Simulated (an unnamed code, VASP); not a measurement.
# Be4Sb2Se in two plane-wave programs

Aim: how closely do two programs agree when they are given the same cell, functional and k mesh? The cell is generated by rule, not measured, and may not be a known phase. The cell is taken from a series of runs on this material, whose earlier steps may have relaxed, scaled, displaced or heated it; both programs get it as it stands.

Calculated with the unnamed code; plane waves, with VASP 6.6.1 beside it; LDA.

The structure was built from a prototype and need not be the compound's stable phase.

### Step 1. Starting point

It takes space group Imm2 (No. 44, orthorhombic). The conventional cell has a = 3.799 Å, b = 11.348 Å, c = 5.565 Å, α = 90.00°, β = 90.00°, γ = 90.00°. Nearest to Be lie 4 Be at 2.39 Å and 4 Sb at 2.66 Å and 1 Se at 2.66 Å. Nearest to Be lie 2 Se at 2.25 Å and 2 Be at 2.39 Å and 2 Sb at 2.41 Å. Be has 1 Se at 2.19 Å and 1 Be at 2.39 Å and 3 Sb at 2.41 to 2.43 Å nearest. Nearest to Sb lie 6 Be at 2.41 to 2.66 Å. Nearest to Se lie 5 Be at 2.19 to 2.66 Å. Farther neighbours and most contacts between anions are not listed.

Coordinates:

```cif
data_structure
_symmetry_space_group_name_H-M 'Imm2'
_symmetry_Int_Tables_number 44
_cell_length_a 3.7987
_cell_length_b 11.3475
_cell_length_c 5.5646
_cell_angle_alpha 90.000
_cell_angle_beta 90.000
_cell_angle_gamma 90.000
_cell_volume 239.87
loop_
_atom_site_label
_atom_site_type_symbol
_atom_site_symmetry_multiplicity
_atom_site_Wyckoff_symbol
_atom_site_fract_x
_atom_site_fract_y
_atom_site_fract_z
_atom_site_occupancy
Be1 Be 2 b 0.50000 0.00000 0.98693 1
Be2 Be 2 a 0.00000 0.00000 0.72663 1
Be3 Be 4 d 0.00000 0.34389 0.77651 1
Sb1 Sb 4 d 0.00000 0.16335 0.00337 1
Se1 Se 2 b 0.50000 0.00000 0.50894 1
```

### Step 2. VASP: relaxation of cell and atoms, LDA

The relaxed volume is the usual yardstick between codes: in a stiff, nearly cubic crystal its relative difference is about their pressure difference at one cell divided by the bulk modulus.

Lines of VASP's logs that name or quote its potential files are left out.

File INCAR:

```
SYSTEM = Be4Sb2Se
PREC = Accurate
ENCUT = 600
EDIFF = 1E-07
NELM = 120
ISMEAR = 1
SIGMA = 0.2
LREAL = .FALSE.
ALGO = Normal
GGA = PW92
NBANDS = 19
LORBIT = 11
LWAVE = .FALSE.
LCHARG = .FALSE.
ISIF = 3
IBRION = 2
NSW = 80
EDIFFG = -0.005
LASPH = .TRUE.
GGA_COMPAT = .FALSE.
NELMIN = 4
KPAR = 2
```

File POSCAR:

```
Be4Sb2Se
1.0
   -1.8993650000      5.6737710000      2.7823010000
    1.8993650000     -5.6737710000      2.7823010000
    1.8993650000      5.6737710000     -2.7823010000
Be Sb Se
4 2 1
Direct
    0.9869271872      0.4869271872      0.5000000000
    0.7266262708      0.7266262708      0.0000000000
    0.1204080653      0.7765142952      0.3438937701
    0.4326205251      0.7765142952      0.6561062299
    0.1667214895      0.0033668176      0.1633546719
    0.8400121457      0.0033668176      0.8366453281
    0.5089350505      0.0089350505      0.5000000000
```

File KPOINTS:

```
Automatic mesh
0
Gamma
12 12 12
0 0 0
```

PAW data sets: Be, Sb and Se (LDA family, release 64).

Started as:

```sh
$ mpirun -np 2 vasp_std
```

Numbers of over 12 decimals in the logs are rounded to 6 here.

What it wrote:

```text
[banner, memory and clock lines left out]
running    2 mpi-ranks, on    1 nodes
 distrk:  each k-point on    1 cores,    2 groups
 distr:  one band on    1 cores,    1 groups

 POSCAR found type information on POSCAR BeSbSe
 POSCAR found :  3 types and       7 ions
|                                                                             |
|               ----> ADVICE to this user running VASP <----                  |
|                                                                             |
|     You enforced a specific xc type in the INCAR file but a different       |
|     [... a line on the potential file left out ...]
|     I HOPE YOU KNOW WHAT YOU ARE DOING!                                     |
|                                                                             |

 LDA part: xc-table for (Slater(with rela. corr.)+PW92), standard interpolation
 POSCAR, INCAR and KPOINTS ok, starting setup
 FFT: planning ... GRIDC
 FFT: planning ... GRID_SOFT
 FFT: planning ... GRID
 WAVECAR not read
 entering main loop
       N       E                     dE             d eps       ncg     rms          rms(c)
DAV:   1     0.101358874479E+03    0.10136E+03   -0.95749E+03 10640   0.116E+03
DAV:   2    -0.223918161979E+02   -0.12375E+03   -0.12068E+03 13266   0.176E+02
DAV:   3    -0.312134639997E+02   -0.88216E+01   -0.86671E+01 13772   0.523E+01
DAV:   4    -0.313448477861E+02   -0.13138E+00   -0.13123E+00 13979   0.664E+00
DAV:   5    -0.313462086734E+02   -0.13609E-02   -0.13607E-02 13906   0.730E-01    0.712E+00
DAV:   6    -0.307511192157E+02    0.59509E+00   -0.55195E-01 12348   0.319E+00    0.408E+00
DAV:   7    -0.305567527887E+02    0.19437E+00   -0.56918E-01 13188   0.324E+00    0.624E-01
DAV:   8    -0.305529179573E+02    0.38348E-02   -0.38050E-02 12384   0.111E+00    0.223E-01
DAV:   9    -0.305531280002E+02   -0.21004E-03   -0.24928E-03 14352   0.256E-01    0.590E-02
DAV:  10    -0.305530813218E+02    0.46678E-04   -0.16738E-04 12922   0.658E-02    0.266E-02
DAV:  11    -0.305530854714E+02   -0.41497E-05   -0.35003E-05 13203   0.308E-02    0.821E-03
DAV:  12    -0.305530857677E+02   -0.29629E-06   -0.14411E-06 13481   0.704E-03    0.203E-03
DAV:  13    -0.305530858403E+02   -0.72560E-07   -0.75603E-07 12355   0.395E-03
   1 F= -.30553086E+02 E0= -.30553677E+02  d E =-.305531E+02
[...]
2 F= -.30554039E+02 E0= -.30554644E+02  d E =-.952864E-03
[...]
3 F= -.30554072E+02 E0= -.30554674E+02  d E =-.985902E-03
[...]
4 F= -.30554129E+02 E0= -.30554727E+02  d E =-.570281E-04
[...]
5 F= -.30554157E+02 E0= -.30554749E+02  d E =-.857518E-04
 curvature:  -1.19 expect dE=-0.192E-04 dE for cont linesearch -0.258E-08
 trial: gam= 0.22177 g(F)=  0.103E-04 g(S)=  0.582E-05 ort =-0.408E-06 (trialstep = 0.124E+01)
 search vector abs. value=  0.197E-04
 bond charge predicted
       N       E                     dE             d eps       ncg     rms          rms(c)
DAV:   1    -0.305541713603E+02   -0.13848E-04   -0.59543E-04 11180   0.130E-01    0.116E-02
DAV:   2    -0.305541715265E+02   -0.16614E-06   -0.37859E-05 13689   0.320E-02    0.498E-03
DAV:   3    -0.305541705462E+02    0.98023E-06   -0.16854E-06 14145   0.702E-03    0.269E-03
DAV:   4    -0.305541703324E+02    0.21384E-06   -0.59964E-07 12822   0.394E-03    0.529E-04
DAV:   5    -0.305541703318E+02    0.61527E-09   -0.61293E-08  6328   0.134E-03
   6 F= -.30554170E+02 E0= -.30554762E+02  d E =-.128379E-04
 trial-energy change:   -0.000013  1 .order   -0.000013   -0.000020   -0.000006
 step:   1.7498(harm=  1.7498)  dis= 0.00094  next Energy=   -30.554172 (dE=-0.140E-04)
 reached required accuracy - stopping structural energy minimisation
```

From OUTCAR (step 2):

```text
ion  position               nearest neighbor table
   1  0.987  0.487  0.500-   5 2.66   5 2.66   6 2.66   6 2.66
   2  0.727  0.727  0.000-   7 2.25   7 2.25   5 2.41   6 2.41
   3  0.120  0.777  0.344-   7 2.19   5 2.41   6 2.43   6 2.43
   4  0.433  0.777  0.656-   7 2.19   6 2.41   5 2.43   5 2.43
   5  0.167  0.003  0.163-   3 2.41   2 2.41   4 2.43   4 2.43   1 2.66   1 2.66   6 3.71
   6  0.840  0.003  0.837-   4 2.41   2 2.41   3 2.43   3 2.43   1 2.66   1 2.66   5 3.71
   7  0.509  0.009  0.500-   4 2.19   3 2.19   2 2.25   2 2.25

  LATTYP: Found a body centered orthorhombic cell.
 ALAT       =     3.7987300000
 B/A-ratio  =     1.4648585185
 C/A-ratio  =     2.9871936147

 Subroutine GETGRP returns: Found  4 space group operations
 (whereof  4 operations were pure point group operations)

The static configuration has the point symmetry C_2v.

 Found    280 irreducible k-points:

   k-points           NKPTS =    280   k-points in BZ     NKDIM =    280   number of bands    NBANDS=     19

   dimension x,y,z NGX =    54 NGY =   54 NGZ =   54
   dimension x,y,z NGXF=   108 NGYF=  108 NGZF=  108

   ENCUT  =  600.0 eV  44.10 Ry    6.64 a.u.  13.18 13.18 13.18*2*pi/ulx,y,z

   NELECT =      24.0000    total number of electrons

 k-points in reciprocal lattice and weights: Automatic mesh
   0.00000000  0.00000000  0.00000000       0.001
   0.08333333  0.00000000  0.00000000       0.002
   0.16666667  0.00000000  0.00000000       0.002
   0.25000000 -0.00000000  0.00000000       0.002
   0.33333333  0.00000000  0.00000000       0.002
   0.41666667  0.00000000  0.00000000       0.002
   0.50000000 -0.00000000  0.00000000       0.001
   0.00000000  0.08333333  0.00000000       0.002
   0.08333333  0.08333333  0.00000000       0.005
[...]
-0.41666667 -0.41666667  0.41666667       0.001
   0.50000000  0.50000000  0.50000000       0.001

 average (electrostatic) potential at core
       1 -32.3691       2 -31.6227       3 -31.3123       4 -31.3123       5 -86.8563
       6 -86.8563       7 -59.2685

 E-fermi :   6.2897

 k-point     1 :       0.0000    0.0000    0.0000
  band No.  band energies     occupation
    ...
      8       2.1619      2.00000
      9       5.0546      2.00000
     10       5.6509      2.00006
     11       5.8373      2.00627
     12       5.8409      2.00672
     13       7.6029     -0.00000
     14       8.1880     -0.00000
     15       8.5495     -0.00000
     16       8.9334     -0.00000
     17       9.4165     -0.00000
    ...

 k-point     2 :       0.0833    0.0000    0.0000
  band No.  band energies     occupation
    ...
      8       2.1757      2.00000
      9       5.0739      2.00000
     10       5.5517      2.00000
     11       5.5568      2.00000
     12       5.7669      2.00137
     13       7.5870     -0.00000
     14       8.2668     -0.00000
     15       8.6917     -0.00000
     16       8.8784     -0.00000
     17       9.4832     -0.00000
    ...

 k-point     3 :       0.1667    0.0000    0.0000
  band No.  band energies     occupation
    ...
      8       2.5973      2.00000
      9       4.9024      2.00000
     10       5.0504      2.00000
     11       5.4162      2.00000
     12       5.5492      2.00000
     13       7.5751     -0.00000
     14       8.4265     -0.00000
     15       8.8011     -0.00000
     16       9.0286     -0.00000
     17       9.5867     -0.00000
    ...

  Total       -0.0013679     -0.0052841      0.0096123      0.0000000      0.0000000      0.0000000
  in kB       -0.0181804     -0.0702286      0.1277535      0.0000000      0.0000000      0.0000000
  external PRESSURE =       0.0131148 kB  Pullay stress =       0.0000000 kB

  energy-cutoff  :      600.00
  volume of cell :      120.55
      direct lattice vectors                 reciprocal lattice vectors
    -1.902535435  5.684303871  2.786730478     0.000000000  0.087961518  0.179421729
     1.902535435 -5.684303871  2.786730478     0.262807194  0.000000000  0.179421729
     1.902535435  5.684303871 -2.786730478     0.262807194  0.087961518  0.000000000

 POSITION                                       TOTAL-FORCE (eV/Angst)
 -----------------------------------------------------------------------------------
     -0.00000      5.68430      2.71434        -0.000000     -0.000000      0.000558
      1.90254      5.68430      1.26165         0.000000     -0.000000      0.003580
      1.90254     -1.76997      1.54221         0.000000      0.000100     -0.001470
      1.90254      1.76997      1.54221        -0.000000     -0.000100     -0.001470
      0.00000      1.85939      0.01822         0.000000      0.001263     -0.002766
     -0.00000      9.50922      0.01822        -0.000000     -0.001263     -0.002766
      0.00000      5.68430      0.04973         0.000000     -0.000000      0.004334
 -----------------------------------------------------------------------------------
    total drift:                                0.000000      0.000000      0.000001

  FREE ENERGIE OF THE ION-ELECTRON SYSTEM (eV)
  ---------------------------------------------------
  free  energy   TOTEN  =       -30.5541703318 eV

  energy  without entropy=      -30.5559449529  energy(sigma->0) =      -30.55476187

 reached required accuracy - stopping structural energy minimisation

 total charge
# of ion       s       p       d       tot
------------------------------------------
    1        0.344   0.500   0.000   0.843
    2        0.374   0.656   0.000   1.030
    3        0.388   0.641   0.000   1.028
    4        0.388   0.641   0.000   1.028
    5        1.116   1.454   0.037   2.608
    6        1.116   1.454   0.037   2.608
    7        1.440   2.467   0.051   3.957
--------------------------------------------------
tot          5.166   7.812   0.125  13.103

[... 3 further parts left out ...]
```

The run keeps the 4 symmetry operations of its start, so it cannot find a distortion of lower symmetry.

(Part 1 of 2 ends here.)

[Lines on the potential files, build, host, timing and source positions are cut from VASP's logs without a mark.]

[Logs are printed without paths, hosts, clocks, repeated set-up lines and the standing remarks that a program may print on its own settings, such as how far it seeks lower states.]

[Hosts, paths, dates, database ids (printed as entryN), source tags and the programs' standing remarks are cut or masked in the printed files.]

[VASP runs that did not converge can be left out without a line of their own.]
